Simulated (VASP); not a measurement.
Computed with PBE GGA, VASP's PBE PAW potentials (set 64) (plane waves; VASP 6.6.1).

A VASP calculation is set up with these files.

INCAR:
```
SYSTEM = Si216
PREC = Normal
ENCUT = 400
EDIFF = 1E-6
NELM = 100
ALGO = Fast
LREAL = Auto
LASPH = .TRUE.
ISMEAR = 0
SIGMA = 0.05
GGA = PE
LWAVE = .FALSE.
LCHARG = .FALSE.
NELMIN = 4
SYMPREC = 1E-4
LVHAR = .TRUE.
LORBIT = 11
```

### POSCAR
```
Si216
1
   16.4056120506     0.0000000000     0.0000000000
    0.0000000000    16.4056120506     0.0000000000
    0.0000000000     0.0000000000    16.4056120506
Si
216
Direct
  0.6666670000   0.0000000000   0.0000000000
  0.7500000000   0.0833330000   0.0833330000
  0.8333330000   0.1666670000   0.0000000000
  0.9166670000   0.2500000000   0.0833330000
  0.8333330000   0.0000000000   0.1666670000
  0.9166670000   0.0833330000   0.2500000000
  0.3333330000   0.0000000000   0.0000000000
  0.4166670000   0.0833330000   0.0833330000
  0.5000000000   0.1666670000   0.0000000000
  0.5833330000   0.2500000000   0.0833330000
  0.6666670000   0.3333330000   0.0000000000
  0.7500000000   0.4166670000   0.0833330000
  0.8333330000   0.5000000000   0.0000000000
  0.9166670000   0.5833330000   0.0833330000
  0.5000000000   0.0000000000   0.1666670000
  0.5833330000   0.0833330000   0.2500000000
  0.6666670000   0.1666670000   0.1666670000
  0.7500000000   0.2500000000   0.2500000000
  0.8333330000   0.3333330000   0.1666670000
  0.9166670000   0.4166670000   0.2500000000
  0.6666670000   0.0000000000   0.3333330000
  0.7500000000   0.0833330000   0.4166670000
  0.8333330000   0.1666670000   0.3333330000
  0.9166670000   0.2500000000   0.4166670000
  0.8333330000   0.0000000000   0.5000000000
  0.9166670000   0.0833330000   0.5833330000
  0.0000000000   0.0000000000   0.0000000000
  0.0833330000   0.0833330000   0.0833330000
  0.1666670000   0.1666670000   0.0000000000
  0.2500000000   0.2500000000   0.0833330000
  0.3333330000   0.3333330000   0.0000000000
  0.4166670000   0.4166670000   0.0833330000
  0.5000000000   0.5000000000   0.0000000000
  0.5833330000   0.5833330000   0.0833330000
  0.6666670000   0.6666670000   0.0000000000
  0.7500000000   0.7500000000   0.0833330000
  0.8333330000   0.8333330000   0.0000000000
  0.9166670000   0.9166670000   0.0833330000
  0.1666670000   0.0000000000   0.1666670000
  0.2500000000   0.0833330000   0.2500000000
  0.3333330000   0.1666670000   0.1666670000
  0.4166670000   0.2500000000   0.2500000000
  0.5000000000   0.3333330000   0.1666670000
  0.5833330000   0.4166670000   0.2500000000
  0.6666670000   0.5000000000   0.1666670000
  0.7500000000   0.5833330000   0.2500000000
  0.8333330000   0.6666670000   0.1666670000
  0.9166670000   0.7500000000   0.2500000000
  0.3333330000   0.0000000000   0.3333330000
  0.4166670000   0.0833330000   0.4166670000
  0.5000000000   0.1666670000   0.3333330000
  0.5833330000   0.2500000000   0.4166670000
  0.6666670000   0.3333330000   0.3333330000
  0.7500000000   0.4166670000   0.4166670000
  0.8333330000   0.5000000000   0.3333330000
  0.9166670000   0.5833330000   0.4166670000
  0.5000000000   0.0000000000   0.5000000000
  0.5833330000   0.0833330000   0.5833330000
  0.6666670000   0.1666670000   0.5000000000
  0.7500000000   0.2500000000   0.5833330000
  0.8333330000   0.3333330000   0.5000000000
  0.9166670000   0.4166670000   0.5833330000
  0.6666670000   0.0000000000   0.6666670000
  0.7500000000   0.0833330000   0.7500000000
  0.8333330000   0.1666670000   0.6666670000
  0.9166670000   0.2500000000   0.7500000000
  0.8333330000   0.0000000000   0.8333330000
  0.9166670000   0.0833330000   0.9166670000
  0.0000000000   0.3333330000   0.0000000000
  0.0833330000   0.4166670000   0.0833330000
  0.1666670000   0.5000000000   0.0000000000
  0.2500000000   0.5833330000   0.0833330000
  0.3333330000   0.6666670000   0.0000000000
  0.4166670000   0.7500000000   0.0833330000
  0.5000000000   0.8333330000   0.0000000000
  0.5833330000   0.9166670000   0.0833330000
  0.0000000000   0.1666670000   0.1666670000
  0.0833330000   0.2500000000   0.2500000000
  0.1666670000   0.3333330000   0.1666670000
  0.2500000000   0.4166670000   0.2500000000
  0.3333330000   0.5000000000   0.1666670000
  0.4166670000   0.5833330000   0.2500000000
  0.5000000000   0.6666670000   0.1666670000
  0.5833330000   0.7500000000   0.2500000000
  0.6666670000   0.8333330000   0.1666670000
  0.7500000000   0.9166670000   0.2500000000
  0.0000000000   0.0000000000   0.3333330000
  0.0833330000   0.0833330000   0.4166670000
  0.1666670000   0.1666670000   0.3333330000
  0.2500000000   0.2500000000   0.4166670000
  0.3333330000   0.3333330000   0.3333330000
  0.4166670000   0.4166670000   0.4166670000
  0.5000000000   0.5000000000   0.3333330000
  0.5833330000   0.5833330000   0.4166670000
  0.6666670000   0.6666670000   0.3333330000
  0.7500000000   0.7500000000   0.4166670000
  0.8333330000   0.8333330000   0.3333330000
  0.9166670000   0.9166670000   0.4166670000
  0.1666670000   0.0000000000   0.5000000000
  0.2500000000   0.0833330000   0.5833330000
  0.3333330000   0.1666670000   0.5000000000
  0.4166670000   0.2500000000   0.5833330000
  0.5000000000   0.3333330000   0.5000000000
  0.5833330000   0.4166670000   0.5833330000
  0.6666670000   0.5000000000   0.5000000000
  0.7500000000   0.5833330000   0.5833330000
  0.8333330000   0.6666670000   0.5000000000
  0.9166670000   0.7500000000   0.5833330000
  0.3333330000   0.0000000000   0.6666670000
  0.4166670000   0.0833330000   0.7500000000
  0.5000000000   0.1666670000   0.6666670000
  0.5833330000   0.2500000000   0.7500000000
  0.6666670000   0.3333330000   0.6666670000
  0.7500000000   0.4166670000   0.7500000000
  0.8333330000   0.5000000000   0.6666670000
  0.9166670000   0.5833330000   0.7500000000
  0.5000000000   0.0000000000   0.8333330000
  0.5833330000   0.0833330000   0.9166670000
  0.6666670000   0.1666670000   0.8333330000
  0.7500000000   0.2500000000   0.9166670000
  0.8333330000   0.3333330000   0.8333330000
  0.9166670000   0.4166670000   0.9166670000
  0.0000000000   0.6666670000   0.0000000000
  0.0833330000   0.7500000000   0.0833330000
  0.1666670000   0.8333330000   0.0000000000
  0.2500000000   0.9166670000   0.0833330000
  0.0000000000   0.5000000000   0.1666670000
  0.0833330000   0.5833330000   0.2500000000
  0.1666670000   0.6666670000   0.1666670000
  0.2500000000   0.7500000000   0.2500000000
  0.3333330000   0.8333330000   0.1666670000
  0.4166670000   0.9166670000   0.2500000000
  0.0000000000   0.3333330000   0.3333330000
  0.0833330000   0.4166670000   0.4166670000
  0.1666670000   0.5000000000   0.3333330000
  0.2500000000   0.5833330000   0.4166670000
  0.3333330000   0.6666670000   0.3333330000
  0.4166670000   0.7500000000   0.4166670000
  0.5000000000   0.8333330000   0.3333330000
  0.5833330000   0.9166670000   0.4166670000
  0.0000000000   0.1666670000   0.5000000000
  0.0833330000   0.2500000000   0.5833330000
  0.1666670000   0.3333330000   0.5000000000
  0.2500000000   0.4166670000   0.5833330000
  0.3333330000   0.5000000000   0.5000000000
  0.4166670000   0.5833330000   0.5833330000
  0.5000000000   0.6666670000   0.5000000000
  0.5833330000   0.7500000000   0.5833330000
  0.6666670000   0.8333330000   0.5000000000
  0.7500000000   0.9166670000   0.5833330000
  0.0000000000   0.0000000000   0.6666670000
  0.0833330000   0.0833330000   0.7500000000
  0.1666670000   0.1666670000   0.6666670000
  0.2500000000   0.2500000000   0.7500000000
  0.3333330000   0.3333330000   0.6666670000
  0.4166670000   0.4166670000   0.7500000000
  0.5000000000   0.5000000000   0.6666670000
  0.5833330000   0.5833330000   0.7500000000
  0.6666670000   0.6666670000   0.6666670000
  0.7500000000   0.7500000000   0.7500000000
  0.8333330000   0.8333330000   0.6666670000
  0.9166670000   0.9166670000   0.7500000000
  0.1666670000   0.0000000000   0.8333330000
  0.2500000000   0.0833330000   0.9166670000
  0.3333330000   0.1666670000   0.8333330000
  0.4166670000   0.2500000000   0.9166670000
  0.5000000000   0.3333330000   0.8333330000
  0.5833330000   0.4166670000   0.9166670000
  0.6666670000   0.5000000000   0.8333330000
  0.7500000000   0.5833330000   0.9166670000
  0.8333330000   0.6666670000   0.8333330000
  0.9166670000   0.7500000000   0.9166670000
  0.0000000000   0.8333330000   0.1666670000
  0.0833330000   0.9166670000   0.2500000000
  0.0000000000   0.6666670000   0.3333330000
  0.0833330000   0.7500000000   0.4166670000
  0.1666670000   0.8333330000   0.3333330000
  0.2500000000   0.9166670000   0.4166670000
  0.0000000000   0.5000000000   0.5000000000
  0.0833330000   0.5833330000   0.5833330000
  0.1666670000   0.6666670000   0.5000000000
  0.2500000000   0.7500000000   0.5833330000
  0.3333330000   0.8333330000   0.5000000000
  0.4166670000   0.9166670000   0.5833330000
  0.0000000000   0.3333330000   0.6666670000
  0.0833330000   0.4166670000   0.7500000000
  0.1666670000   0.5000000000   0.6666670000
  0.2500000000   0.5833330000   0.7500000000
  0.3333330000   0.6666670000   0.6666670000
  0.4166670000   0.7500000000   0.7500000000
  0.5000000000   0.8333330000   0.6666670000
  0.5833330000   0.9166670000   0.7500000000
  0.0000000000   0.1666670000   0.8333330000
  0.0833330000   0.2500000000   0.9166670000
  0.1666670000   0.3333330000   0.8333330000
  0.2500000000   0.4166670000   0.9166670000
  0.3333330000   0.5000000000   0.8333330000
  0.4166670000   0.5833330000   0.9166670000
  0.5000000000   0.6666670000   0.8333330000
  0.5833330000   0.7500000000   0.9166670000
  0.6666670000   0.8333330000   0.8333330000
  0.7500000000   0.9166670000   0.9166670000
  0.0000000000   0.8333330000   0.5000000000
  0.0833330000   0.9166670000   0.5833330000
  0.0000000000   0.6666670000   0.6666670000
  0.0833330000   0.7500000000   0.7500000000
  0.1666670000   0.8333330000   0.6666670000
  0.2500000000   0.9166670000   0.7500000000
  0.0000000000   0.5000000000   0.8333330000
  0.0833330000   0.5833330000   0.9166670000
  0.1666670000   0.6666670000   0.8333330000
  0.2500000000   0.7500000000   0.9166670000
  0.3333330000   0.8333330000   0.8333330000
  0.4166670000   0.9166670000   0.9166670000
  0.0000000000   0.8333330000   0.8333330000
  0.0833330000   0.9166670000   0.9166670000
```

**KPOINTS**
```
Regular mesh
0
G
 1 1 1
```

POTCAR, in this order: Si (PBE.64 set). Program: vasp_gam. Read from the step before: WAVECAR.

Output

### OSZICAR
```
       N       E                     dE             d eps       ncg     rms          rms(c)
DAV:   1    -0.116868092737E+04   -0.11687E+04   -0.18659E-05  1404   0.455E-03    0.310E-03
RMM:   2    -0.116868092724E+04    0.13191E-06   -0.16108E-07   628   0.493E-04    0.201E-03
RMM:   3    -0.116868092703E+04    0.20937E-06   -0.38809E-08   553   0.328E-04    0.111E-04
RMM:   4    -0.116868092703E+04   -0.51659E-08   -0.39183E-09   436   0.230E-04
   1 F= -.11686809E+04 E0= -.11686809E+04  d E =-.226128E-14
```

OUTCAR:
```
------------------------ aborting loop because EDIFF is reached ----------------------------------------
  FORCE on cell =-STRESS in cart. coord.  units (eV):
  Direction    XX          YY          ZZ          XY          YZ          ZX
  --------------------------------------------------------------------------------------
  Total        1.9793045      1.9793045      1.9793045      0.0000000      0.0000000     -0.0000000
  in kB        0.7182008      0.7182008      0.7182008      0.0000000      0.0000000     -0.0000000
  external PRESSURE =       0.7182008 kB  Pullay stress =       0.0000000 kB
  volume of cell :     4415.47
      direct lattice vectors                 reciprocal lattice vectors
    16.405612051  0.000000000  0.000000000     0.060954751  0.000000000  0.000000000
     0.000000000 16.405612051  0.000000000     0.000000000  0.060954751  0.000000000
     0.000000000  0.000000000 16.405612051     0.000000000  0.000000000  0.060954751
 POSITION                                       TOTAL-FORCE (eV/Angst)
 -----------------------------------------------------------------------------------
     10.93708      0.00000      0.00000        -0.000000     -0.000000     -0.000000
     12.30421      1.36713      1.36713        -0.000000     -0.000000      0.000000
     13.67134      2.73427      0.00000        -0.000000      0.000000      0.000000
     15.03848      4.10140      1.36713        -0.000000      0.000000      0.000000
     13.67134      0.00000      2.73427        -0.000000      0.000000      0.000000
     15.03848      1.36713      4.10140        -0.000000      0.000000      0.000000
      5.46853      0.00000      0.00000         0.000000      0.000000     -0.000000
      6.83568      1.36713      1.36713        -0.000000     -0.000000     -0.000000
      8.20281      2.73427      0.00000         0.000000     -0.000000     -0.000000
      9.56993      4.10140      1.36713        -0.000000     -0.000000      0.000000
     10.93708      5.46853      0.00000         0.000000      0.000000      0.000000
     12.30421      6.83568      1.36713         0.000000     -0.000000      0.000000
     13.67134      8.20281      0.00000        -0.000000      0.000000     -0.000000
     15.03848      9.56993      1.36713        -0.000000     -0.000000     -0.000000
      8.20281      0.00000      2.73427        -0.000000      0.000000     -0.000000
      9.56993      1.36713      4.10140        -0.000000     -0.000000      0.000000
     10.93708      2.73427      2.73427         0.000000      0.000000      0.000000
     12.30421      4.10140      4.10140         0.000000     -0.000000      0.000000
     13.67134      5.46853      2.73427         0.000000      0.000000     -0.000000
     15.03848      6.83568      4.10140        -0.000000      0.000000     -0.000000
     10.93708      0.00000      5.46853        -0.000000     -0.000000      0.000000
     12.30421      1.36713      6.83568         0.000000     -0.000000      0.000000
     13.67134      2.73427      5.46853        -0.000000     -0.000000     -0.000000
     15.03848      4.10140      6.83568        -0.000000     -0.000000     -0.000000
     13.67134      0.00000      8.20281        -0.000000      0.000000     -0.000000
     15.03848      1.36713      9.56993         0.000000     -0.000000     -0.000000
      0.00000      0.00000      0.00000         0.000000     -0.000000      0.000000
      1.36713      1.36713      1.36713         0.000000      0.000000     -0.000000
      2.73427      2.73427      0.00000         0.000000     -0.000000     -0.000000
      4.10140      4.10140      1.36713         0.000000     -0.000000     -0.000000
      5.46853      5.46853      0.00000         0.000000     -0.000000     -0.000000
      6.83568      6.83568      1.36713         0.000000      0.000000      0.000000
      8.20281      8.20281      0.00000         0.000000     -0.000000      0.000000
      9.56993      9.56993      1.36713        -0.000000      0.000000      0.000000
     10.93708     10.93708      0.00000         0.000000     -0.000000     -0.000000
     12.30421     12.30421      1.36713        -0.000000     -0.000000     -0.000000
     13.67134     13.67134      0.00000         0.000000     -0.000000     -0.000000
     15.03848     15.03848      1.36713         0.000000     -0.000000      0.000000
      2.73427      0.00000      2.73427         0.000000     -0.000000     -0.000000
      4.10140      1.36713      4.10140         0.000000     -0.000000     -0.000000
      5.46853      2.73427      2.73427         0.000000     -0.000000     -0.000000
      6.83568      4.10140      4.10140         0.000000     -0.000000      0.000000
      8.20281      5.46853      2.73427         0.000000     -0.000000      0.000000
      9.56993      6.83568      4.10140        -0.000000     -0.000000      0.000000
     10.93708      8.20281      2.73427         0.000000     -0.000000     -0.000000
     12.30421      9.56993      4.10140         0.000000      0.000000     -0.000000
     13.67134     10.93708      2.73427        -0.000000     -0.000000     -0.000000
     15.03848     12.30421      4.10140         0.000000     -0.000000      0.000000
      5.46853      0.00000      5.46853         0.000000     -0.000000     -0.000000
      6.83568      1.36713      6.83568         0.000000     -0.000000      0.000000
      8.20281      2.73427      5.46853         0.000000     -0.000000      0.000000
      9.56993      4.10140      6.83568        -0.000000     -0.000000      0.000000
     10.93708      5.46853      5.46853         0.000000     -0.000000     -0.000000
     12.30421      6.83568      6.83568        -0.000000      0.000000     -0.000000
     13.67134      8.20281      5.46853         0.000000     -0.000000     -0.000000
     15.03848      9.56993      6.83568         0.000000     -0.000000      0.000000
      8.20281      0.00000      8.20281         0.000000     -0.000000      0.000000
      9.56993      1.36713      9.56993         0.000000      0.000000      0.000000
     10.93708      2.73427      8.20281         0.000000     -0.000000     -0.000000
     12.30421      4.10140      9.56993        -0.000000     -0.000000     -0.000000
     13.67134      5.46853      8.20281         0.000000     -0.000000     -0.000000
     15.03848      6.83568      9.56993        -0.000000      0.000000      0.000000
     10.93708      0.00000     10.93708         0.000000     -0.000000     -0.000000
     12.30421      1.36713     12.30421         0.000000      0.000000     -0.000000
     13.67134      2.73427     10.93708         0.000000     -0.000000     -0.000000
     15.03848      4.10140     12.30421        -0.000000     -0.000000      0.000000
     13.67134      0.00000     13.67134         0.000000     -0.000000     -0.000000
     15.03848      1.36713     15.03848         0.000000     -0.000000      0.000000
      0.00000      5.46853      0.00000        -0.000000      0.000000     -0.000000
      1.36713      6.83568      1.36713        -0.000000     -0.000000     -0.000000
      2.73427      8.20281      0.00000         0.000000      0.000000     -0.000000
      4.10140      9.56993      1.36713        -0.000000     -0.000000      0.000000
      5.46853     10.93708      0.00000        -0.000000      0.000000      0.000000
      6.83568     12.30421      1.36713         0.000000      0.000000      0.000000
      8.20281     13.67134      0.00000        -0.000000     -0.000000     -0.000000
      9.56993     15.03848      1.36713        -0.000000     -0.000000     -0.000000
      0.00000      2.73427      2.73427         0.000000      0.000000     -0.000000
      1.36713      4.10140      4.10140         0.000000      0.000000     -0.000000
      2.73427      5.46853      2.73427         0.000000     -0.000000     -0.000000
      4.10140      6.83568      4.10140        -0.000000      0.000000      0.000000
      5.46853      8.20281      2.73427         0.000000      0.000000      0.000000
      6.83568      9.56993      4.10140        -0.000000      0.000000      0.000000
      8.20281     10.93708      2.73427         0.000000      0.000000     -0.000000
      9.56993     12.30421      4.10140        -0.000000      0.000000     -0.000000
     10.93708     13.67134      2.73427        -0.000000      0.000000     -0.000000
     12.30421     15.03848      4.10140        -0.000000      0.000000      0.000000
      0.00000      0.00000      5.46853         0.000000      0.000000     -0.000000
      1.36713      1.36713      6.83568        -0.000000     -0.000000     -0.000000
      2.73427      2.73427      5.46853         0.000000      0.000000     -0.000000
      4.10140      4.10140      6.83568        -0.000000      0.000000      0.000000
      5.46853      5.46853      5.46853         0.000000     -0.000000      0.000000
      6.83568      6.83568      6.83568        -0.000000      0.000000      0.000000
      8.20281      8.20281      5.46853         0.000000     -0.000000     -0.000000
      9.56993      9.56993      6.83568         0.000000      0.000000     -0.000000
     10.93708     10.93708      5.46853         0.000000      0.000000     -0.000000
     12.30421     12.30421      6.83568        -0.000000      0.000000      0.000000
...
```
(Selected blocks of OUTCAR.)

**OUTCAR**
```
 val. band max:        5.6274986274   @ k =   0.0000   0.0000   0.0000

 cond. band min:       6.3748998740   @ k =   0.0000   0.0000   0.0000


 Fermi energy:         5.9070221578

 k-point     1 :       0.0000    0.0000    0.0000
  band No.  band energies     occupation
      1      -6.1904      2.00000
      2      -5.7148      2.00000
      3      -5.7148      2.00000
      4      -5.7148      2.00000
      5      -5.7148      2.00000
      6      -5.7148      2.00000
      7      -5.7148      2.00000
      8      -5.2581      2.00000
      9      -5.2581      2.00000
     10      -5.2581      2.00000
     11      -5.2581      2.00000
     12      -5.2581      2.00000
     13      -5.2581      2.00000
     14      -5.2581      2.00000
     15      -5.2581      2.00000
     16      -5.2581      2.00000
     17      -5.2581      2.00000
     18      -5.2581      2.00000
     19      -5.2581      2.00000
     20      -4.8398      2.00000
     21      -4.8398      2.00000
     22      -4.8398      2.00000
     23      -4.8398      2.00000
     24      -4.8398      2.00000
     25      -4.8398      2.00000
     26      -4.8398      2.00000
     27      -4.8398      2.00000
     28      -4.3200      2.00000
     29      -4.3200      2.00000
     30      -4.3199      2.00000
     31      -4.3199      2.00000
     32      -4.3199      2.00000
     33      -4.3199      2.00000
     34      -3.9439      2.00000
     35      -3.9439      2.00000
     36      -3.9439      2.00000
     37      -3.9439      2.00000
     38      -3.9439      2.00000
     39      -3.9439      2.00000
     40      -3.9439      2.00000
     41      -3.9439      2.00000
     42      -3.9439      2.00000
     43      -3.9439      2.00000
     44      -3.9439      2.00000
     45      -3.9439      2.00000
     46      -3.9438      2.00000
     47      -3.9438      2.00000
     48      -3.9438      2.00000
     49      -3.9438      2.00000
     50      -3.9438      2.00000
     51      -3.9438      2.00000
...
```

The supercell is sampled at Γ alone, which is coarse: total energies, pressure and levels can be off, energies of defects by several tenths of an eV.

The cell is a supercell, built from Si (diamond).
